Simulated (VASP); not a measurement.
Output of a VASP run:

File OSZICAR:
```
       N       E                     dE             d eps       ncg     rms          rms(c)
DAV:   1     0.523476303026E+03    0.52348E+03   -0.30718E+04   400   0.112E+03
DAV:   2    -0.396773014230E+02   -0.56315E+03   -0.54870E+03   380   0.384E+02
DAV:   3    -0.658944875058E+02   -0.26217E+02   -0.25915E+02   405   0.781E+01
DAV:   4    -0.664134524718E+02   -0.51896E+00   -0.51756E+00   416   0.972E+00
DAV:   5    -0.664242169754E+02   -0.10765E-01   -0.10761E-01   426   0.136E+00    0.325E+01
DAV:   6    -0.639416251197E+02    0.24826E+01   -0.20103E+01   380   0.253E+01    0.781E+00
DAV:   7    -0.635429449900E+02    0.39868E+00   -0.26860E+00   389   0.891E+00    0.751E+00
DAV:   8    -0.634386551212E+02    0.10429E+00   -0.39031E-01   353   0.339E+00    0.750E-01
DAV:   9    -0.634372651433E+02    0.13900E-02   -0.15946E-02   416   0.618E-01    0.475E-01
DAV:  10    -0.634367014168E+02    0.56373E-03   -0.26457E-03   375   0.320E-01    0.116E-01
DAV:  11    -0.634366775470E+02    0.23870E-04   -0.24516E-04   400   0.872E-02    0.531E-02
DAV:  12    -0.634366771387E+02    0.40836E-06   -0.13641E-05   370   0.212E-02    0.116E-02
DAV:  13    -0.634366738462E+02    0.32925E-05   -0.24600E-06   231   0.909E-03    0.368E-03
DAV:  14    -0.634366734464E+02    0.39979E-06   -0.31152E-07   190   0.293E-03
   1 F= -.63436673E+02 E0= -.63436673E+02  d E =-.768221E-18
```

### OUTCAR
```
------------------------ aborting loop because EDIFF is reached ----------------------------------------
  FORCE on cell =-STRESS in cart. coord.  units (eV):
  Direction    XX          YY          ZZ          XY          YZ          ZX
  --------------------------------------------------------------------------------------
  Total        2.8837914      2.8837914      2.8837914      0.0000000     -0.0000000      0.0000000
  in kB       44.2587380     44.2587380     44.2587380      0.0000000     -0.0000000      0.0000000
  external PRESSURE =      44.2587380 kB  Pullay stress =       0.0000000 kB
  volume of cell :      104.39
      direct lattice vectors                 reciprocal lattice vectors
     4.708600000  0.000000000  0.000000000     0.212377352  0.000000000  0.000000000
     0.000000000  4.708600000  0.000000000     0.000000000  0.212377352  0.000000000
     0.000000000  0.000000000  4.708600000     0.000000000  0.000000000  0.212377352
 POSITION                                       TOTAL-FORCE (eV/Angst)
 -----------------------------------------------------------------------------------
      0.76477      1.58953      3.11907        -0.053406      0.053406     -0.053406
      1.58953      3.11907      0.76477         0.053406     -0.053406     -0.053406
      3.11907      0.76477      1.58953        -0.053406     -0.053406      0.053406
      3.94383      3.94383      3.94383         0.053406      0.053406      0.053406
      4.09926      2.96364      1.74496        -0.029345      0.029345     -0.029345
      2.96364      1.74496      4.09926         0.029345     -0.029345     -0.029345
      1.74496      4.09926      2.96364        -0.029345     -0.029345      0.029345
      0.60934      0.60934      0.60934         0.029345      0.029345      0.029345
 -----------------------------------------------------------------------------------
    total drift:                                0.000001      0.000001     -0.000000
  FREE ENERGIE OF THE ION-ELECTRON SYSTEM (eV)
  ---------------------------------------------------
  free  energy   TOTEN  =       -63.4366734464 eV

  energy  without entropy=      -63.4366734464  energy(sigma->0) =      -63.43667345
```
(Selected blocks of OUTCAR.)

File POSCAR:
```
SiRu
1
    4.7086000000     0.0000000000     0.0000000000
    0.0000000000     4.7086000000     0.0000000000
    0.0000000000     0.0000000000     4.7086000000
Si Ru
4 4
Direct
  0.1624200000   0.3375800000   0.6624200000
  0.3375800000   0.6624200000   0.1624200000
  0.6624200000   0.1624200000   0.3375800000
  0.8375800000   0.8375800000   0.8375800000
  0.8705900000   0.6294100000   0.3705900000
  0.6294100000   0.3705900000   0.8705900000
  0.3705900000   0.8705900000   0.6294100000
  0.1294100000   0.1294100000   0.1294100000
```

### Question
Reconstruct the remaining input files.

### Answer
This is not unique; one that fits is the input of the run itself, PBE GGA, plane waves, VASP's PBE PAW potentials (set 64).

### INCAR
```
ALGO=Normal
EDIFF=1E-6
ENCUT=300
GGA=PE
ISIF=2
ISMEAR=0
LASPH=.TRUE.
LCHARG=.FALSE.
LMAXMIX=4
LREAL=.FALSE.
LWAVE=.FALSE.
NELM=100
PREC=Accurate
SIGMA=0.02
SYSTEM=SiRu
```

KPOINTS:
```
Automatic mesh
0
G
2 2 2
0 0 0
```

POTCAR, in this order: Si Ru_pv (PBE.64 set). Program: vasp_std.

At this cut-off the stress carries a Pulay error, which pulls relaxed volumes low.

The structure comes from a computed database's SiRu entry; how it stands against other phases isn't given here. The cell was not relaxed at this level. The k-mesh is coarse (spacing up to 0.67 per Å, 2π included), so the numbers may not be converged in it. The run is one of a series of settings (KPOINTS 2×2×2 Γ-centred mesh against the base run), some of them coarse on purpose.
